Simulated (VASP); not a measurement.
OSZICAR of a VASP run on Li2S (antifluorite):

**OSZICAR**
```
       N       E                     dE             d eps       ncg     rms          rms(c)
DAV:   1     0.461114443268E+02    0.46111E+02   -0.63569E+03   400   0.134E+03
DAV:   2    -0.709767058237E+01   -0.53209E+02   -0.51106E+02   512   0.229E+02
DAV:   3    -0.129724320249E+02   -0.58748E+01   -0.58513E+01   704   0.623E+01
DAV:   4    -0.131633270751E+02   -0.19090E+00   -0.19072E+00   560   0.129E+01
DAV:   5    -0.131673045681E+02   -0.39775E-02   -0.39772E-02   644   0.163E+00    0.455E+00
DAV:   6    -0.128697769675E+02    0.29753E+00   -0.57375E-01   440   0.352E+00    0.345E+00
DAV:   7    -0.128337482638E+02    0.36029E-01   -0.18463E-01   578   0.207E+00    0.195E+00
DAV:   8    -0.128329104395E+02    0.83782E-03   -0.21256E-02   522   0.110E+00    0.632E-01
DAV:   9    -0.128324719134E+02    0.43853E-03   -0.15566E-03   488   0.229E-01    0.207E-01
DAV:  10    -0.128325181465E+02   -0.46233E-04   -0.12102E-04   492   0.900E-02    0.533E-02
DAV:  11    -0.128325188272E+02   -0.68073E-06   -0.78172E-06   534   0.288E-02
   1 F= -.10540878E+02 E0= -.10540878E+02  d E =-.105409E+02
```

Which electronic solver shows in the log?

It is blocked Davidson (ALGO = Normal, or the opening steps of other solvers). The INCAR had ALGO = Normal.

Can the final energy be trusted as converged?

The calculation finished and met its thresholds. It stopped with EDIFF = 1E-6, NELM = 100, NSW = 40 and EDIFFG = -0.02 after 1 ionic step (LDA (Ceperley-Alder, Perdew-Zunger), plane waves, VASP's LDA PAW potentials (set 64)).

The compound is Li2S in the antifluorite structure. This run is itself a relaxation under an external pressure of 10 GPa (PSTRESS = 100), so the F in the last line is the enthalpy E + PV (-10.541 eV), while the last DAV line gives the energy E without PV (-12.833 eV).
